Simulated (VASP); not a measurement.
A VASP 6.6.1 single-point calculation on CaTlCl3

INCAR

```
LCHARG = .FALSE.
NELM = 91
GGA = PE
LREAL = Auto
EDIFF = 1E-7
ISMEAR = 1
NSW = 0
SIGMA = 0.05
LWAVE = .FALSE.
ISIF = 2
ENCUT = 520
IBRION = -1
PREC = Accurate
LASPH = .TRUE.
NELMDL = -12
NBANDS = 30
```

KPOINTS

```
KPOINTS created by Atomic Simulation Environment
0
Gamma
6 6 6
0 0 0
```

POSCAR

```
Tl Ca Cl
 1.0000000000000000
     5.3350941567774841    0.0000000000000000   -0.0000000000000000
     0.0000000000000000    5.3350941567774841    0.0000000000000000
    -0.0000000000000000    0.0000000000000000    5.3350941567774841
 Tl  Ca  Cl
   1   1   3
Cartesian
  0.0000000000000000  0.0000000000000000  0.0000000000000000
  2.6675470783887421  2.6675470783887421  2.6675470783887421
  2.6675470783887421  2.6675470783887421 -0.0000000000000000
  2.6675470783887421  0.0000000000000000  2.6675470783887421
 -0.0000000000000000  2.6675470783887421  2.6675470783887421
```

The recommended PBE PAW datasets give the neutral cell 44 valence electrons.

Command

```
mpirun -np 1 vasp_std
```

**Question.** Predict the outcome of this run.

**Answer.** It converged. Results: gap between bands v and c on the k mesh 4.00 eV; least direct gap on the k mesh 4.35 eV; pressure 1.0 GPa. Band v is the last that the valence electrons fill when counted band by band, and c is the next.

OSZICAR

```
N       E                     dE             d eps       ncg     rms          rms(c)
DAV:   1     0.339274586075E+03    0.33927E+03   -0.20858E+04  1200   0.130E+03
DAV:   2     0.564415120896E+01   -0.33363E+03   -0.32413E+03  1530   0.313E+02
DAV:   3    -0.191298190286E+02   -0.24774E+02   -0.24639E+02  1724   0.781E+01
DAV:   4    -0.199099472218E+02   -0.78013E+00   -0.77871E+00  1958   0.122E+01
DAV:   5    -0.199354666661E+02   -0.25519E-01   -0.25518E-01  1752   0.130E+00
DAV:   6    -0.199361153839E+02   -0.64872E-03   -0.64870E-03  1752   0.211E-01
DAV:   7    -0.199361359206E+02   -0.20537E-04   -0.20537E-04  1766   0.311E-02
DAV:   8    -0.199361365786E+02   -0.65800E-06   -0.65820E-06  1798   0.591E-03
DAV:   9    -0.199361366029E+02   -0.24337E-07   -0.24181E-07  1374   0.936E-04
DAV:  10    -0.199361366035E+02   -0.60299E-09   -0.65295E-09   958   0.219E-04
DAV:  11    -0.199361366036E+02   -0.74124E-10   -0.12301E-09   840   0.102E-04
DAV:  12    -0.199361366036E+02    0.31832E-11   -0.52264E-10   756   0.625E-05    0.526E+00
DAV:  13    -0.190267335764E+02    0.90940E+00   -0.14287E+00  1278   0.472E+00    0.358E+00
DAV:  14    -0.188038144115E+02    0.22292E+00   -0.78016E-01  1444   0.352E+00    0.197E+00
DAV:  15    -0.187848186148E+02    0.18996E-01   -0.17197E-01  1488   0.191E+00    0.452E-01
DAV:  16    -0.187854371900E+02   -0.61858E-03   -0.16991E-02  1452   0.561E-01    0.217E-01
DAV:  17    -0.187865232558E+02   -0.10861E-02   -0.24812E-03  1388   0.312E-01    0.116E-01
DAV:  18    -0.187865778326E+02   -0.54577E-04   -0.40924E-04  1570   0.805E-02    0.228E-02
DAV:  19    -0.187866009666E+02   -0.23134E-04   -0.55744E-05  1424   0.382E-02    0.624E-03
DAV:  20    -0.187866041178E+02   -0.31512E-05   -0.80692E-06  1708   0.128E-02    0.236E-03
DAV:  21    -0.187866047336E+02   -0.61576E-06   -0.62668E-07  1312   0.357E-03    0.131E-03
DAV:  22    -0.187866047884E+02   -0.54845E-07   -0.24059E-07  1190   0.225E-03
   1 F= -.18786605E+02 E0= -.18786691E+02  d E =0.257413E-03
```

On sound settings PBE gives a gap of 4.00 eV on its mesh and a pressure of 0.9 GPa for the intended cell.

Timing: the VASP run behind this (5 atoms in its input) took 2.3 min (wall time) on one MPI rank of Intel Xeon Platinum 8488C. The host was shared with other jobs.
